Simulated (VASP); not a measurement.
Level of theory: LDA (Ceperley-Alder, Perdew-Zunger), VASP's LDA PAW potentials (set 64) (plane waves; VASP).

A VASP calculation is set up with these files.

POSCAR:
```
GaP
1
    0.0000000000     2.5136181915     2.5136181915
    2.5136181915     0.0000000000     2.5136181915
    2.5136181915     2.5136181915     0.0000000000
Ga P
1 1
Direct
  0.0000000000   1.0000000000   1.0000000000
  0.2500000000   0.2500000000   0.2500000000
```

File KPOINTS:
```
kpoints
0
gamma
9 9 9
```

**INCAR**
```
# general
SYSTEM =GaP
PREC   =Accurate
ENCUT  =500
LREAL  =F
LASPH  =T

# electronic loop
EDIFF  =1E-6
NELM   =100
ALGO   =Normal
LMAXMIX=4

# smearing
ISMEAR =0
SIGMA  =0.05

# ions
IBRION =2
NSW    =40
ISIF   =3
EDIFFG =-0.02
PSTRESS=300

# output
LWAVE  =F
LCHARG =F
```

POTCAR, in this order: Ga_d P (LDA.64 set). Program: vasp_std.

Output

### OSZICAR
```
       N       E                     dE             d eps       ncg     rms          rms(c)
DAV:   1     0.781188556509E+02    0.78119E+02   -0.94412E+03   958   0.213E+03
DAV:   2    -0.435030341857E+01   -0.82469E+02   -0.78479E+02   985   0.336E+02
DAV:   3    -0.102328692405E+02   -0.58826E+01   -0.58039E+01  1128   0.759E+01
DAV:   4    -0.103310972871E+02   -0.98228E-01   -0.98188E-01  1089   0.103E+01
DAV:   5    -0.103333448528E+02   -0.22476E-02   -0.22475E-02  1118   0.137E+00    0.585E+00
DAV:   6    -0.995664885095E+01    0.37670E+00   -0.52490E-01  1440   0.174E+01    0.383E+00
DAV:   7    -0.987536583267E+01    0.81283E-01   -0.19983E-01  1095   0.393E+00    0.136E+00
DAV:   8    -0.987122760284E+01    0.41382E-02   -0.18601E-02  1134   0.205E+00    0.431E-01
DAV:   9    -0.987112571639E+01    0.10189E-03   -0.13887E-03  1254   0.572E-01    0.658E-02
DAV:  10    -0.987109012313E+01    0.35593E-04   -0.10112E-04  1225   0.155E-01    0.312E-02
DAV:  11    -0.987109412958E+01   -0.40065E-05   -0.14544E-05  1183   0.615E-02    0.662E-03
DAV:  12    -0.987109366017E+01    0.46941E-06   -0.13913E-06   715   0.220E-02
   1 F= -.39235368E+01 E0= -.39235368E+01  d E =-.392354E+01
```

**OUTCAR**
```
------------------------ aborting loop because EDIFF is reached ----------------------------------------
  FORCE on cell =-STRESS in cart. coord.  units (eV):
  Direction    XX          YY          ZZ          XY          YZ          ZX
  --------------------------------------------------------------------------------------
  Total        5.9471255      5.9471255      5.9471255      0.0000000      0.0000000     -0.0000000
  in kB      299.9782421    299.9782421    299.9782421      0.0000000      0.0000000     -0.0000000
  external PRESSURE =      -0.0217579 kB  Pullay stress =     300.0000000 kB
  volume of cell :       31.76
      direct lattice vectors                 reciprocal lattice vectors
     0.000000000  2.513618191  2.513618191    -0.198916447  0.198916447  0.198916447
     2.513618191  0.000000000  2.513618191     0.198916447 -0.198916447  0.198916447
     2.513618191  2.513618191  0.000000000     0.198916447  0.198916447 -0.198916447
  FREE ENERGIE OF THE ION-ELECTRON SYSTEM (eV)
  ---------------------------------------------------
  free  energy   TOTEN  =        -9.8710936602 eV

  energy  without entropy=       -9.8710936602  energy(sigma->0) =       -9.87109366
  enthalpy is  TOTEN    =        -3.9235368327 eV   P V=        5.9475568275

 reached required accuracy - stopping structural energy minimisation
```
(Selected blocks of OUTCAR.)

The compound is GaP in the zinc blende structure. It was relaxed first under an external pressure of 30 GPa.
